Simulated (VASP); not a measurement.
A convergence study with VASP on Y (hcp): a few settings are varied, all else stays as given below, so the limit is that of these other settings. The cell's lengths are 1 % over those of the tabulated start and one atom is moved, so it is off equilibrium.

```xyz
2
Lattice="1.8433 -3.1926 0.0000 1.8433 3.1926 0.0000 0.0000 0.0000 5.7873" Properties=species:S:1:pos:R:3 pbc="T T T"
Y      1.8433     1.0642     1.4468
Y      1.9038    -1.0642     4.3405
```

Computed with PBE GGA, VASP's PBE PAW potentials (set 64) (plane waves; VASP 6.6.1). The last row used: LREAL = Auto, 600 eV cut-off, 10×10×5 Γ-centred mesh, first-order Methfessel-Paxton smearing of 0.10 eV, potentials Y_sv.

```
setting                                        E (eV/atom)  pressure (GPa)  plane waves
---------------------------------------------  -----------  --------------  -----------
ENCUT = 300, LREAL = .FALSE., PREC = Normal        -6.4199           -1.66          820
ENCUT = 400, LREAL = .FALSE., PREC = Normal        -6.4220           -1.51         1253
ENCUT = 500, LREAL = .FALSE., PREC = Normal        -6.4221           -1.50         1749
ENCUT = 600, LREAL = .FALSE., PREC = Normal        -6.4221           -1.50         2309
ENCUT = 500, LREAL = .FALSE., PREC = Accurate      -6.4221           -1.50         1749
ENCUT = 600, LREAL = .FALSE., PREC = Accurate      -6.4221           -1.50         2309
ENCUT = 300, LREAL = Auto, PREC = Normal           -6.4198           -1.66          820
ENCUT = 400, LREAL = Auto, PREC = Normal               ___           -1.51         1253
ENCUT = 500, LREAL = Auto, PREC = Normal           -6.4219           -1.50         1749
ENCUT = 600, LREAL = Auto, PREC = Normal           -6.4220           -1.50         2309
ENCUT = 300, LREAL = Auto, PREC = Accurate         -6.4198           -1.66          820
ENCUT = 400, LREAL = Auto, PREC = Accurate             ___           -1.51         1253
ENCUT = 500, LREAL = Auto, PREC = Accurate         -6.4219           -1.50         1749
ENCUT = 600, LREAL = Auto, PREC = Accurate         -6.4220           -1.50         2309
```

Question: Fill in the missing entries.

Answer: 
- ENCUT = 400, LREAL = Auto, PREC = Accurate, E (eV/atom): -6.4218
- ENCUT = 400, LREAL = Auto, PREC = Normal, E (eV/atom): -6.4217

Left out are rungs that failed or repeat a setting and relaxations that didn't move; long series are thinned to 24 rows.

The compound is Y in the hcp structure. The cell was not relaxed at this level, it is distorted from the ideal structure.
